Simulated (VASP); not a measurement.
# BIr (Fm-3m) in VASP: further runs

The runs below take BIr through single point, relaxation of cell and atoms, with PBE.

Everything below comes from runs of VASP 6.6.1. Logs are shortened: lines on timing, memory, paths and dates and some standing lists are left out, and cuts for length are marked.

**1. The cell of the first run**

Symmetry: Fm-3m, No. 225, cubic system. Conventional cell: a = 4.444 Å, b = 4.444 Å, c = 4.444 Å, α = 90.00°, β = 90.00°, γ = 90.00°. Within 2.9 Å of B (site symmetry m-3m) lie 6 Ir at 2.22 Å. Ir (site symmetry m-3m) has 6 B at 2.22 Å within 2.9 Å.

The cell was built from a structure type or drawn by symmetry, and may not be a known phase.

**2. Single point, PBE**

INCAR

```
SYSTEM = BIr
  ALGO = Normal
  EDIFF = 1E-6
  ENCUT = 500
  GGA = PE
  GGA_COMPAT = .FALSE.
  ISIF = 2
  ISMEAR = 0
  LASPH = .TRUE.
  LCHARG = .TRUE.
  LELF = .TRUE.
  LREAL = .FALSE.
  LVHAR = .TRUE.
  LWAVE = .FALSE.
  NBANDS = 13
  NELM = 120
  PREC = Accurate
  SIGMA = 0.1
```

KPOINTS

```
k-points
0
G
  22 22 22
  0 0 0
```

POSCAR

```
BIr
1.0
    0.0000000000      2.2219436829      2.2219436829
    2.2219436829      0.0000000000      2.2219436829
    2.2219436829      2.2219436829      0.0000000000
B Ir
1 1
Direct
    0.5000000000      0.5000000000      0.5000000000
    0.0000000000      0.0000000000      0.0000000000
```

Potentials or basis: VASP PAW PBE potentials, release 64 (B, Ir).

Launch:

```
> cat potpaw_PBE.64/B/POTCAR potpaw_PBE.64/Ir/POTCAR > POTCAR
> mpirun -np 1 vasp_std > vasp.out
```

OUTCAR:

```text
SYSTEM = BIr
   EDIFF = 1E-6
   ENCUT = 500
   GGA = PE
   ISIF = 2
   ISMEAR = 0
   LASPH = .TRUE.
   LREAL = .FALSE.
   NELM = 120
   PREC = Accurate

 ion  position               nearest neighbor table
   1  0.500  0.500  0.500-   2 2.22   2 2.22   2 2.22   2 2.22   2 2.22   2 2.22
   2  0.000  0.000  0.000-   1 2.22   1 2.22   1 2.22   1 2.22   1 2.22   1 2.22

  LATTYP: Found a face centered cubic cell.
 ALAT       =     4.4438873658

  Lattice vectors:

 A1 = (   0.0000000000,   2.2219436829,   2.2219436829)
 A2 = (   2.2219436829,   0.0000000000,   2.2219436829)
 A3 = (   2.2219436829,   2.2219436829,   0.0000000000)

Analysis of symmetry for initial positions (statically):
=====================================================================
 Subroutine PRICEL returns:
 Original cell was already a primitive cell.

 Routine SETGRP: Setting up the symmetry group for a
 face centered cubic supercell.

 Subroutine GETGRP returns: Found 48 space group operations
 (whereof 48 operations were pure point group operations)
 out of a pool of 48 trial point group operations.

The static configuration has the point symmetry O_h .

Analysis of symmetry for dynamics (positions and initial velocities):
=====================================================================
 Subroutine PRICEL returns:
 Original cell was already a primitive cell.

 Routine SETGRP: Setting up the symmetry group for a
 face centered cubic supercell.

 Subroutine GETGRP returns: Found 48 space group operations
 (whereof 48 operations were pure point group operations)
 out of a pool of 48 trial point group operations.

The dynamic configuration has the point symmetry O_h .

 Subroutine INISYM returns: Found 48 space group operations
 (whereof 48 operations are pure point group operations),
 and found     1 'primitive' translations

----------------------------------------------------------------------------------------

                                     Primitive cell

  volume of cell :      21.9396

  direct lattice vectors                    reciprocal lattice vectors
     0.000000000  2.221943683  2.221943683    -0.225028206  0.225028206  0.225028206
     2.221943683  0.000000000  2.221943683     0.225028206 -0.225028206  0.225028206
     2.221943683  2.221943683  0.000000000     0.225028206  0.225028206 -0.225028206

  length of vectors
     3.142302891  3.142302891  3.142302891     0.389760285  0.389760285  0.389760285

  position of ions in fractional coordinates (direct lattice)
     0.500000000  0.500000000  0.500000000
     0.000000000  0.000000000  0.000000000

  ion indices of the primitive-cell ions
   primitive index   ion index
                 1           1
                 2           2

----------------------------------------------------------------------------------------

 KPOINTS: k-points

Automatic generation of k-mesh.
 Grid dimensions read from file:
 generate k-points for:   22   22   22

 Generating k-lattice:

  Cartesian coordinates                     Fractional coordinates (reciprocal lattice)
    -0.010228555  0.010228555  0.010228555     0.045454545  0.000000000  0.000000000
     0.010228555 -0.010228555  0.010228555     0.000000000  0.045454545  0.000000000
     0.010228555  0.010228555 -0.010228555     0.000000000  0.000000000  0.045454545

  Length of vectors
     0.017716377  0.017716377  0.017716377

  Shift w.r.t. Gamma in fractional coordinates (k-lattice)
     0.000000000  0.000000000  0.000000000

 Subroutine IBZKPT returns following result:
 ===========================================

 Found    328 irreducible k-points:

 Following reciprocal coordinates:
            Coordinates               Weight
  0.000000  0.000000  0.000000      1.000000
  0.045455  0.000000  0.000000      8.000000
  0.090909  0.000000  0.000000      8.000000
  0.136364  0.000000  0.000000      8.000000
  0.181818  0.000000  0.000000      8.000000
  0.227273  0.000000  0.000000      8.000000
[... 16 lines left out ...]
  0.500000  0.045455  0.000000     24.000000
 -0.454545  0.045455  0.000000     24.000000
 [... further k-points ...]
   k-points           NKPTS =    328   k-points in BZ     NKDIM =    328   number of bands    NBANDS=     13
   number of dos      NEDOS =    301   number of ions     NIONS =      2
   total plane-waves  NPLWV =  13824
   dimension x,y,z NGX =    24 NGY =   24 NGZ =   24
   dimension x,y,z NGXF=    48 NGYF=   48 NGZF=   48
   ions per type =               1   1
   NGX,Y,Z   is equivalent  to a cutoff of  12.70, 12.70, 12.70 a.u.
   NGXF,Y,Z  is equivalent  to a cutoff of  25.39, 25.39, 25.39 a.u.
 SYSTEM =  BIr
   PREC   = accura    normal or accurate (medium, high low for compatibility)
   ISTART =      0    job   : 0-new  1-cont  2-samecut
   ICHARG =      2    charge: 1-file 2-atom 10-const
   ISPIN  =      1    spin polarized calculation?
   LNONCOLLINEAR =      F non collinear calculations
   LSORBIT =      F    spin-orbit coupling
   LASPH  =      T    aspherical Exc in radial PAW
   ENCUT  =  500.0 eV  36.75 Ry    6.06 a.u.   5.73  5.73  5.73*2*pi/ulx,y,z
   NELM   =    120;   NELMIN=  2; NELMDL= -5     # of ELM steps
   EDIFF  = 0.1E-05   stopping-criterion for ELM
   LREAL  =      F    real-space projection
   EDIFFG = 0.1E-04   stopping-criterion for IOM
   NSW    =      0    number of steps for IOM
   IBRION =     -1    ionic relax: 0-MD 1-quasi-New 2-CG
   NFREE  =      0    steps in history (QN), initial steepest desc. (CG)
   ISIF   =      2    stress and relaxation
   ISYM   =      2    0-nonsym 1-usesym 2-fastsym
   POTIM  = 0.5000    time-step for ionic-motion
   TEBEG  =    0.0;   TEEND  =   0.0 temperature during run
   PSTRESS=    0.0 pullay stress
   NELECT =      12.0000    total number of electrons
   NUPDOWN=      -1.0000    fix difference up-down
   EMIN   =  10.00;   EMAX   =-10.00  energy-range for DOS
   EFERMI =   0.00;   METHOD = LEGACY
   ISMEAR =     0;   SIGMA  =   0.10  broadening in eV -4-tet -1-fermi 0-gaus
   EFERMI_NEDOS =   21; number of points for ismear=-14 and -15
   IALGO  =     38    algorithm
   IMIX   =      4    mixing-type and parameters
     AMIX     =   0.40;   BMIX     =  1.00
     AMIX_MAG =   1.60;   BMIX_MAG =  1.00
  volume/ion in A,a.u.               =      10.97        74.03
  Fermi-wavevector in a.u.,A,eV,Ry     =   1.338830  2.530022 24.387988  1.792467
  Thomas-Fermi vector in A             =   2.467270
   LORBIT       =      0    0 simple, 1 ext, 2 COOP (PROOUT), +10 PAW based schemes
   GGA     = PE    functional components
   LHFCALC =     F    Hartree Fock is set to
   AEXX    =    0.0000 exact exchange contribution
   IVDW    =     0    specifies the selected vdW correction
   LEPSILON=     F    determine dielectric tensor
   LRPA    =     F    only Hartree local field effects (RPA)
 non-spin polarized calculation
 Gauss-broadening in eV      SIGMA  =   0.10
  energy-cutoff  :      500.00
  volume of cell :       21.94
 maximum number of plane-waves:       568
   NGX = 11   NGY = 11   NGZ = 11

 number of electron      11.9999999 magnetization

 Free energy of the ion-electron system (eV)
  ---------------------------------------------------
  ext. energy  EPLUGINS =         0.00000000
  ---------------------------------------------------
  free energy    TOTEN  =       -15.01421533 eV

  energy without entropy =      -15.01210736  energy(sigma->0) =      -15.01316135

 E-fermi :   8.9978     XC(G=0): -13.1165

 val. band max:        8.9865927605   @ k =  -0.4091   0.4545   0.0909
 cond. band min:       9.0114530742   @ k =  -0.3636   0.5000   0.1364
 fundamental gap:      0.0248603137
 Fermi energy:         8.9977690886

 k-point     1 :       0.0000    0.0000    0.0000
  band No.  band energies     occupation
      1      -4.0438      2.00000
      2       5.3109      2.00000
      3       5.3109      2.00000
      4       5.3109      2.00000
      5       6.2264      2.00000
      6       6.2264      2.00000
      7      11.2338      0.00000
      8      11.2338      0.00000
      9      11.2338      0.00000
     10      20.7114      0.00000
     11      21.3066      0.00000
     12      29.5681      0.00000
     13      29.5681      0.00000

 k-point     2 :       0.0455    0.0000    0.0000
  band No.  band energies     occupation
      1      -3.9899      2.00000
      2       5.2514      2.00000
      3       5.3262      2.00000
      4       5.3262      2.00000
      5       6.1398      2.00000
      6       6.1398      2.00000
      7      11.1997      0.00000
      8      11.3955      0.00000
      9      11.3955      0.00000
     10      20.7877      0.00000
     11      21.3738      0.00000
     12      28.9754      0.00000
     13      29.3348      0.00000

 k-point     3 :       0.0909    0.0000    0.0000
  band No.  band energies     occupation
      1      -3.8293      2.00000
      2       5.0795      2.00000
      3       5.3281      2.00000
      4       5.3281      2.00000
      5       5.9619      2.00000
      6       5.9619      2.00000
      7      11.1014      0.00000
      8      11.8398      0.00000
      9      11.8398      0.00000
     10      20.9825      0.00000
     11      21.5613      0.00000
     12      27.8498      0.00000
     13      28.6712      0.00000
[... 305 lines left out ...]
 k-point    23 :       0.5000    0.0455    0.0000
  band No.  band energies     occupation
      1       0.3126      2.00000
      2       1.6139      2.00000
      3       3.2322      2.00000
      4       3.2420      2.00000
      5       7.7729      2.00000
      6       7.7999      2.00000
      7       9.5597      0.00000
      8      16.5430      0.00000
      9      17.4972      0.00000
     10      17.7801      0.00000
     11      20.6999      0.00000
     12      20.9686      0.00000
     13      25.1966      0.00000

 k-point    24 :      -0.4545    0.0455    0.0000
  band No.  band energies     occupation
      1       0.2222      2.00000
      2       1.6938      2.00000
      3       3.2202      2.00000
      4       3.2749      2.00000
      5       7.7218      2.00000
      6       7.8123      2.00000
      7       9.5756      0.00000
      8      16.5661      0.00000
      9      17.4302      0.00000
     10      17.7600      0.00000
     11      20.8889      0.00000
     12      20.9039      0.00000
     13      25.1727      0.00000

 [... further k-points ...]

------------------------ aborting loop because EDIFF is reached ----------------------------------------

  FORCE on cell =-STRESS in cart. coord.  units (eV):
  Direction    XX          YY          ZZ          XY          YZ          ZX
  --------------------------------------------------------------------------------------
  -------------------------------------------------------------------------------------
  Total        0.1308214      0.1308214      0.1308214      0.0000000     -0.0000000      0.0000000
  in kB        9.5534493      9.5534493      9.5534493      0.0000000     -0.0000000      0.0000000
  external PRESSURE =       9.5534493 kB  Pullay stress =       0.0000000 kB

 VOLUME and BASIS-vectors are now :
 -----------------------------------------------------------------------------
  energy-cutoff  :      500.00
  volume of cell :       21.94
      direct lattice vectors                 reciprocal lattice vectors
     0.000000000  2.221943683  2.221943683    -0.225028206  0.225028206  0.225028206
     2.221943683  0.000000000  2.221943683     0.225028206 -0.225028206  0.225028206
     2.221943683  2.221943683  0.000000000     0.225028206  0.225028206 -0.225028206

 POSITION                                       TOTAL-FORCE (eV/Angst)
 -----------------------------------------------------------------------------------
      2.22194      2.22194      2.22194         0.000000     -0.000000     -0.000000
      0.00000      0.00000      0.00000        -0.000000      0.000000      0.000000
 -----------------------------------------------------------------------------------
    total drift:                                0.000000     -0.000000     -0.000000

  FREE ENERGIE OF THE ION-ELECTRON SYSTEM (eV)
  ---------------------------------------------------
  free  energy   TOTEN  =       -15.0142153269 eV

  energy  without entropy=      -15.0121073648  energy(sigma->0) =      -15.01316135
```

Wall time 57 s (1 thread of Intel Xeon 8259CL, shared host); peak memory 0.22 GiB.

Results:

```yaml
Free_energy: -15.0142 eV
Pressure: 1.0 GPa
Band_gap_on_the_k_mesh: zero (bands 6 and 7 overlap by 0.67 eV)
```

Caveat: spin-orbit coupling is left out, which moves the levels of the heavy elements.

**3. Relaxation of cell and atoms, PBE**

INCAR

```
PREC     = Accurate       # precision mode
ENCUT    = 500            # plane-wave cutoff, eV
EDIFF    = 1E-7           # SCF threshold, eV
ISMEAR   = 0              # smearing method
SIGMA    = 0.1            # smearing width, eV
LREAL    = F              # projectors in reciprocal space
LASPH    = T              # aspherical terms in the spheres
NELM     = 120            # most SCF steps
ALGO     = Normal         # electronic algorithm
ISIF     = 3              # what is computed and relaxed
LWAVE    = F              # write WAVECAR
LCHARG   = F              # write CHGCAR
GGA      = PE             # functional
IBRION   = 2              # ionic algorithm
NSW      = 100            # ionic steps
EDIFFG   = -0.01          # ionic threshold
GGA_COMPAT= F            
NELMIN   = 4
```

KPOINTS

```
Automatic mesh
0
Gamma
  22 22 22
```

POSCAR is that of step 2.

Potentials or basis: VASP PAW PBE potentials, release 64 (B, Ir).

Launch:

```
> cat potpaw_PBE.64/B/POTCAR potpaw_PBE.64/Ir/POTCAR > POTCAR
> mpirun -np 1 vasp_std > vasp.out
```

Run time: 1.7 min. Hardware: 1 thread of Intel Xeon 8259CL, shared host; peak memory 0.21 GiB.

Results (log left out):

| Quantity | Value |
| --- | --- |
| Free energy | -15.0144 eV |
| Relaxed volume | 11.00 Å³/atom |
| Relaxed cell | a = 3.146 Å, b = 3.146 Å, c = 3.146 Å, α = 60.00°, β = 60.00°, γ = 60.00° |
| Space group after relaxing (to 0.1 Å) | Fm-3m (No. 225) |
| Energy gained by relaxing | 0.1 meV/atom |
| Ionic steps | 3 |
| Pressure after relaxing | 0.0 GPa |
| Band gap on the k mesh | zero (bands 6 and 7 overlap by 0.67 eV) |

Step by step:
| step | energy change (eV) | largest force (eV/Å) | pressure (GPa) | volume (Å³) |
| --- | --- | --- | --- | --- |
| 1 | 0.0000 | 0.0000 | 0.95 | 21.94 |
| 2 | 0.0005 | 0.0000 | -1.73 | 22.15 |
| 3 | -0.0002 | 0.0000 | 0.01 | 22.01 |

Final structure:
```xyz
2
Lattice="0.0000 2.2243 2.2243 2.2243 0.0000 2.2243 2.2243 2.2243 0.0000" Properties=species:S:1:pos:R:3 pbc="T T T"
B     2.2243    2.2243    2.2243
Ir    0.0000    0.0000    0.0000
```

Levels at points of the mesh, in eV from the Fermi level:
```
           k point  band 4  band 5  band 6  band 7  band 8  band 9
(0.00, 0.00, 0.00)   -3.67   -2.76   -2.76    2.24    2.24    2.24
(0.50, 0.00, 0.00)   -5.78   -1.20   -1.20    0.58    7.50    8.82
(0.50, 0.50, 0.00)   -1.62   -0.51   -0.51   -0.28   -0.28    2.74
```

Caveat: spin-orbit coupling is left out, which moves the levels of the heavy elements.
